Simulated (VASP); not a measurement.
# Sb5P3 (P1) in VASP: further runs, part 2 of 3

VASP 6.6.1. Earlier steps stand in the parts before.

## (3) Single point, revPBE

INCAR

```
PREC = Accurate ; ENCUT = 520
EDIFF = 1E-6 ; ISMEAR = -1
SIGMA = 0.05 ; LREAL = F
LASPH = T ; NELM = 60
ALGO = Fast ; ISIF = 2
LWAVE = F ; LCHARG = F
GGA = RE ; NBANDS = 30
```

KPOINTS

```
Automatic mesh
0
Gamma
  4 3 2
```

POSCAR

```
Sb5P3
1.0
    0.0000000000      3.4326180000      0.0000000000
    0.0000000000      0.0000000000      5.7802740000
    8.4544530000      1.7163090000     -2.8901370000
Sb P
5 3
Direct
    0.1028613780      0.9742936446      0.7925275591
    0.9028884132      0.1839766116      0.2059366821
    0.4993131550      0.5302837439      0.0044407367
    0.7704887244      0.9424034470      0.4494828938
    0.2297656264      0.4897556760      0.5486252038
    0.6741996458      0.7706308469      0.6434693055
    0.3192891485      0.1168925020      0.3502628733
   -0.0143917825      0.2839964308      0.0022854228
```

Potentials or basis: VASP PAW PBE potentials, release 64 (Sb, P).

Started as:

```sh
$ cat potpaw_PBE.64/Sb/POTCAR potpaw_PBE.64/P/POTCAR > POTCAR
$ mpirun -np 1 vasp_std > vasp.out
```

OUTCAR:

```text
PREC = Accurate
   ENCUT = 520
   EDIFF = 1E-6
   ISMEAR = -1
   LREAL = F
   LASPH = T
   NELM = 60
   ISIF = 2
   GGA = RE

 ion  position               nearest neighbor table
   1  0.103  0.974  0.793-   8 2.13   6 2.25   6 2.26   5 2.94   4 3.46   4 3.47   2 3.50   3 3.59
                             3 3.60
   2  0.903  0.184  0.206-   8 2.08   7 2.22   7 2.28   4 2.94   5 3.45   5 3.46   1 3.50   3 3.53
                             3 3.55
   3  0.499  0.530  0.004-   8 2.19   8 2.27   2 3.53   2 3.55   1 3.59   1 3.60
   4  0.770  0.942  0.449-   6 2.26   7 2.31   7 2.31   2 2.94   5 3.44   1 3.46   5 3.46   5 3.47
                             1 3.47   5 3.49
   5  0.230  0.490  0.549-   6 2.31   7 2.31   6 2.35   1 2.94   4 3.44   2 3.45   2 3.46   4 3.46
                             4 3.47   4 3.49
   6  0.674  0.771  0.643-   1 2.25   4 2.26   1 2.26   5 2.31   5 2.35
   7  0.319  0.117  0.350-   2 2.22   2 2.28   5 2.31   4 2.31   4 2.31
   8  0.986  0.284  0.002-   2 2.08   1 2.13   3 2.19   3 2.27

  LATTYP: Found a body centered orthorhombic cell.
 ALAT       =     3.4326180000
 B/A-ratio  =     1.6839257966
 C/A-ratio  =     4.9259503970

  Lattice vectors:

 A1 = (  -8.4544530000,   1.7163090000,   2.8901370000)
 A2 = (  -8.4544530000,  -1.7163090000,  -2.8901370000)
 A3 = (   8.4544530000,  -1.7163090000,   2.8901370000)

Analysis of symmetry for initial positions (statically):
=====================================================================
 Subroutine PRICEL returns:
 Original cell was already a primitive cell.

 Routine SETGRP: Setting up the symmetry group for a
 body centered orthorhombic supercell.

 Subroutine GETGRP returns: Found  1 space group operations
 (whereof  1 operations were pure point group operations)
 out of a pool of  8 trial point group operations.

The static configuration has the point symmetry C_1 .

Analysis of symmetry for dynamics (positions and initial velocities):
=====================================================================
 Subroutine PRICEL returns:
 Original cell was already a primitive cell.

 Routine SETGRP: Setting up the symmetry group for a
 body centered orthorhombic supercell.

 Subroutine GETGRP returns: Found  1 space group operations
 (whereof  1 operations were pure point group operations)
 out of a pool of  8 trial point group operations.

The dynamic configuration has the point symmetry C_1 .

 Subroutine INISYM returns: Found  1 space group operations
 (whereof  1 operations are pure point group operations),
 and found     1 'primitive' translations

----------------------------------------------------------------------------------------

                                     Primitive cell

  volume of cell :     167.7488

  direct lattice vectors                    reciprocal lattice vectors
     0.000000000  3.432618000  0.000000000    -0.059140432  0.291322833  0.000000000
     0.000000000  0.000000000  5.780274000     0.059140432  0.000000000  0.173002179
     8.454453000  1.716309000 -2.890137000     0.118280863  0.000000000  0.000000000

  length of vectors
[... 80 lines left out ...]
  0.000000  0.000000  0.500000      1.000000
  0.250000  0.000000  0.500000      2.000000
  0.500000  0.000000  0.500000      1.000000
  0.000000  0.333333  0.500000      2.000000
  0.250000  0.333333  0.500000      2.000000
  0.500000  0.333333  0.500000      2.000000
 -0.250000  0.333333  0.500000      2.000000
   k-points           NKPTS =     14   k-points in BZ     NKDIM =     14   number of bands    NBANDS=     30
   number of dos      NEDOS =    301   number of ions     NIONS =      8
   total plane-waves  NPLWV =  94080
   dimension x,y,z NGX =    28 NGY =   48 NGZ =   70
   dimension x,y,z NGXF=    56 NGYF=   96 NGZF=  140
   ions per type =               5   3
   NGX,Y,Z   is equivalent  to a cutoff of  13.56, 13.81, 12.79 a.u.
   NGXF,Y,Z  is equivalent  to a cutoff of  27.12, 27.61, 25.58 a.u.
 SYSTEM =  unknown system
   PREC   = accura    normal or accurate (medium, high low for compatibility)
   ISTART =      0    job   : 0-new  1-cont  2-samecut
   ICHARG =      2    charge: 1-file 2-atom 10-const
   ISPIN  =      1    spin polarized calculation?
   LNONCOLLINEAR =      F non collinear calculations
   LSORBIT =      F    spin-orbit coupling
   LASPH  =      T    aspherical Exc in radial PAW
   ENCUT  =  520.0 eV  38.22 Ry    6.18 a.u.   6.38 10.75 16.92*2*pi/ulx,y,z
   NELM   =     60;   NELMIN=  2; NELMDL= -5     # of ELM steps
   EDIFF  = 0.1E-05   stopping-criterion for ELM
   LREAL  =      F    real-space projection
   EDIFFG = 0.1E-04   stopping-criterion for IOM
   NSW    =      0    number of steps for IOM
   IBRION =     -1    ionic relax: 0-MD 1-quasi-New 2-CG
   NFREE  =      0    steps in history (QN), initial steepest desc. (CG)
   ISIF   =      2    stress and relaxation
   ISYM   =      2    0-nonsym 1-usesym 2-fastsym
   POTIM  = 0.5000    time-step for ionic-motion
   TEBEG  =    0.0;   TEEND  =   0.0 temperature during run
   PSTRESS=    0.0 pullay stress
   NELECT =      40.0000    total number of electrons
   NUPDOWN=      -1.0000    fix difference up-down
   EMIN   =  10.00;   EMAX   =-10.00  energy-range for DOS
   EFERMI =   0.00;   METHOD = LEGACY
   ISMEAR =    -1;   SIGMA  =   0.05  broadening in eV -4-tet -1-fermi 0-gaus
   EFERMI_NEDOS =   21; number of points for ismear=-14 and -15
   IALGO  =     68    algorithm
   IMIX   =      4    mixing-type and parameters
     AMIX     =   0.40;   BMIX     =  1.00
     AMIX_MAG =   1.60;   BMIX_MAG =  1.00
  volume/ion in A,a.u.               =      20.97       141.50
  Fermi-wavevector in a.u.,A,eV,Ry     =   1.015177  1.918406 14.021946  1.030584
  Thomas-Fermi vector in A             =   2.148447
   LORBIT       =      0    0 simple, 1 ext, 2 COOP (PROOUT), +10 PAW based schemes
   GGA     = RE    functional components
   LHFCALC =     F    Hartree Fock is set to
   AEXX    =    0.0000 exact exchange contribution
   IVDW    =     0    specifies the selected vdW correction
   LEPSILON=     F    determine dielectric tensor
   LRPA    =     F    only Hartree local field effects (RPA)
 non-spin polarized calculation
 RMM-DIIS sequential band-by-band and
  energy-cutoff  :      520.00
  volume of cell :      167.75
 maximum number of plane-waves:      4548
 NGX is ok and might be reduce to    28
   NGX = 13   NGY = 21   NGZ = 33

 number of electron      40.0000000 magnetization

 Free energy of the ion-electron system (eV)
  ---------------------------------------------------
  ext. energy  EPLUGINS =         0.00000000
  ---------------------------------------------------
  free energy    TOTEN  =       -16.26437008 eV

  energy without entropy =      -16.22424724  energy(sigma->0) =      -16.24430866

 E-fermi :   9.8291     XC(G=0): -10.3131

 val. band max:        9.8243029363   @ k =   0.0000   0.0000   0.0000
 cond. band min:       9.8358663515   @ k =   0.0000   0.3333  -0.0000
 fundamental gap:      0.0115634153
 Fermi energy:         9.8291284683

 k-point     1 :       0.0000    0.0000    0.0000
  band No.  band energies     occupation
      1      -7.4549      2.00000
      2      -6.1974      2.00000
      3      -6.0978      2.00000
      4      -1.8556      2.00000
      5      -1.7624      2.00000
      6      -0.2903      2.00000
[... 451 lines left out ...]
     29      14.0072      0.00000
     30      14.5490      0.00000

------------------------ aborting loop because EDIFF is reached ----------------------------------------

  FORCE on cell =-STRESS in cart. coord.  units (eV):
  Direction    XX          YY          ZZ          XY          YZ          ZX
  --------------------------------------------------------------------------------------
  -------------------------------------------------------------------------------------
  Total       62.9436171     65.2418982     55.9435814      0.0065263     -2.3167571     -2.9602149
  in kB      601.1777017    623.1287011    534.3200027      0.0623328    -22.1274654    -28.2731639
  external PRESSURE =     586.2088018 kB  Pullay stress =       0.0000000 kB

 VOLUME and BASIS-vectors are now :
 -----------------------------------------------------------------------------
  energy-cutoff  :      520.00
  volume of cell :      167.75
      direct lattice vectors                 reciprocal lattice vectors
     0.000000000  3.432618000  0.000000000    -0.059140432  0.291322833  0.000000000
     0.000000000  0.000000000  5.780274000     0.059140432  0.000000000  0.173002179
     8.454453000  1.716309000 -2.890137000     0.118280863  0.000000000  0.000000000

 POSITION                                       TOTAL-FORCE (eV/Angst)
 -----------------------------------------------------------------------------------
      6.70039      1.71331      3.34117         0.142762     -0.069744     -0.493494
      1.74108      3.45272      0.46825         1.426455     -0.287116     -1.143968
      0.03754      1.72157      3.05235         0.039526     -1.260666      7.822419
      3.80013      3.41625      4.14828        -0.172595     -0.014137     -2.835499
      4.63833      1.73031      1.24532         0.038133     -0.300651     -3.152303
      5.44018      3.41866      2.59474         0.210179      0.553637     -1.338029
      2.96128      1.69716     -0.33664        -0.162983      0.583309     -1.178907
      0.01932      3.38714      1.63497        -1.521478      0.795368      2.319781
 -----------------------------------------------------------------------------------
    total drift:                               -0.000154     -0.000025     -0.000541

  FREE ENERGIE OF THE ION-ELECTRON SYSTEM (eV)
  ---------------------------------------------------
  free  energy   TOTEN  =       -16.2643700823 eV

  energy  without entropy=      -16.2242472401  energy(sigma->0) =      -16.24430866
```

It took 54 s on 1 thread of Intel Xeon 6975P-C (Granite Rapids), shared host; peak memory 0.31 GiB.

Results:

| Quantity | Value |
| --- | --- |
| Free energy | -16.2644 eV |
| Pressure | 58.6 GPa |
| Largest force | 7.923 eV/Å |
| Band gap on the k mesh | none (metal or under the smearing width) |

Forces in eV/Å, atoms in the order of the input:
```
Sb   0.143 -0.070 -0.493
Sb   1.426 -0.287 -1.144
Sb   0.040 -1.261  7.822
Sb  -0.173 -0.014 -2.835
Sb   0.038 -0.301 -3.152
P    0.210  0.554 -1.338
P   -0.163  0.583 -1.179
P   -1.521  0.795  2.320
```

Stress tensor (GPa, compression positive):
```
60.12  0.01 -2.83
 0.01 62.31 -2.21
-2.83 -2.21 53.43
```

Levels at points of the mesh, in eV from the Fermi level:
| k point | band 18 | band 19 | band 20 | band 21 | band 22 | band 23 |
| --- | --- | --- | --- | --- | --- | --- |
| (0.00, 0.00, 0.00) | -0.56 | -0.12 | 0.00 | 0.43 | 0.46 | 0.71 |
| (0.50, 0.00, 0.00) | -1.88 | -1.66 | -1.21 | -0.09 | 0.28 | 0.49 |
| (0.00, 0.00, 0.50) | -0.96 | -0.53 | 0.42 | 0.49 | 0.58 | 0.67 |
| (0.50, 0.00, 0.50) | -1.88 | -1.66 | -1.22 | -0.10 | 0.28 | 0.51 |

Caveat: the k mesh is coarse (spacing up to 0.47 Å⁻¹), so the values aren't converged; the pressure on the cell as given is tens of GPa; the PAW data sets were made with another functional, which shifts forces and pressure a little.

(Part 2 of 3 ends here.)
